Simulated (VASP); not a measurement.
OSZICAR of a VASP run on Li2S (antifluorite):

OSZICAR:
```
       N       E                     dE             d eps       ncg     rms          rms(c)
DAV:   1     0.617333674386E+02    0.61733E+02   -0.42137E+03  2100   0.390E+02
DAV:   2    -0.682261720802E+01   -0.68556E+02   -0.64640E+02  2596   0.119E+02
DAV:   3    -0.132097736277E+02   -0.63872E+01   -0.62299E+01  3722   0.255E+01
DAV:   4    -0.133503075083E+02   -0.14053E+00   -0.14048E+00  2510   0.476E+00
DAV:   5    -0.133514121161E+02   -0.11046E-02   -0.11046E-02  2748   0.379E-01    0.404E+00
DAV:   6    -0.130512627961E+02    0.30015E+00   -0.21411E-01  2592   0.117E+00    0.300E+00
DAV:   7    -0.130172867414E+02    0.33976E-01   -0.60275E-02  2944   0.628E-01    0.171E+00
DAV:   8    -0.130149742156E+02    0.23125E-02   -0.84189E-03  2750   0.266E-01    0.665E-01
DAV:   9    -0.130146038648E+02    0.37035E-03   -0.53795E-04  2550   0.684E-02    0.226E-01
DAV:  10    -0.130146958034E+02   -0.91939E-04   -0.82367E-05  2452   0.295E-02    0.209E-01
DAV:  11    -0.130146814424E+02    0.14361E-04   -0.18286E-05  2508   0.158E-02    0.164E-02
DAV:  12    -0.130146818134E+02   -0.37100E-06   -0.14623E-06  2782   0.479E-03    0.800E-03
DAV:  13    -0.130146817909E+02    0.22570E-07   -0.16011E-07  2514   0.140E-03
   1 F= -.13014682E+02 E0= -.13014682E+02  d E =-.439559E-60
 imaginary and real dielectric function
```

Problem. Which electronic solver shows in the log?

Solution. It is blocked Davidson (ALGO = Normal, or the opening steps of other solvers). The INCAR had ALGO = Normal.

Problem. Can the final energy be trusted as converged?

Solution. The run converged. It stopped with EDIFF = 1E-7, NELM = 100 (LDA (Ceperley-Alder, Perdew-Zunger), plane waves, VASP's LDA PAW potentials (set 64)).

The compound is Li2S in the antifluorite structure. It was relaxed first, which changed the volume by -8 %.
